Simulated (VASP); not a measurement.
Method: PBE GGA, VASP's PBE PAW potentials (set 64) (plane waves; VASP 6.6.1).

VASP ran on this input.

INCAR:
```
ALGO  =  Normal
EDIFF  =  1E-6
ENCUT  =  400
GGA  =  PE
ISIF  =  2
ISMEAR  =  1
LASPH  =  .TRUE.
LCHARG  =  .FALSE.
LMAXMIX  =  6
LREAL  =  .FALSE.
LWAVE  =  .FALSE.
NELM  =  100
PREC  =  Accurate
SIGMA  =  0.1
SYSTEM  =  Ga2Pt
```

POSCAR:
```
Ga2Pt
2.967920
  0.0000000000   1.0000000000   1.0000000000
  1.0000000000   0.0000000000   1.0000000000
  1.0000000000   1.0000000000   0.0000000000
Ga Pt
2 1
Direct
  0.7500000000   0.7500000000   0.7500000000
  0.2500000000   0.2500000000   0.2500000000
  0.0000000000   0.0000000000   0.0000000000
```

**KPOINTS**
```
Automatic mesh
0
Gamma
7 7 7
0 0 0
```

POTCAR, in this order: Ga_d Pt (PBE.64 set). Program: vasp_std.

**Question.** What does the run give for the energy per atom (σ→0), pressure?

**Answer.** 
```
Property                        Value
---------------------  --------------
energy per atom (σ→0)  -4.529 eV/atom
pressure                     4.35 GPa
```

### OSZICAR
```
...
DAV:   7    -0.136067765913E+02    0.59927E-01   -0.10763E-01  1198   0.438E+00    0.204E+00
DAV:   8    -0.135875840690E+02    0.19193E-01   -0.33892E-02  1144   0.148E+00    0.246E-01
DAV:   9    -0.135876652335E+02   -0.81164E-04   -0.42118E-03  1120   0.101E+00    0.116E-01
DAV:  10    -0.135878080040E+02   -0.14277E-03   -0.63962E-04  1032   0.246E-01    0.306E-02
DAV:  11    -0.135878369520E+02   -0.28948E-04   -0.16334E-04  1066   0.152E-01    0.109E-02
DAV:  12    -0.135878371919E+02   -0.23995E-06   -0.13103E-05  1226   0.538E-02    0.615E-03
DAV:  13    -0.135878373885E+02   -0.19652E-06   -0.24357E-06   840   0.114E-02
   1 F= -.13587837E+02 E0= -.13587222E+02  d E =-.184515E-02
```

The structure comes from a computed database's Ga2Pt entry (Fm-3m); how it stands against other phases isn't given here. The cell was not relaxed at this level.
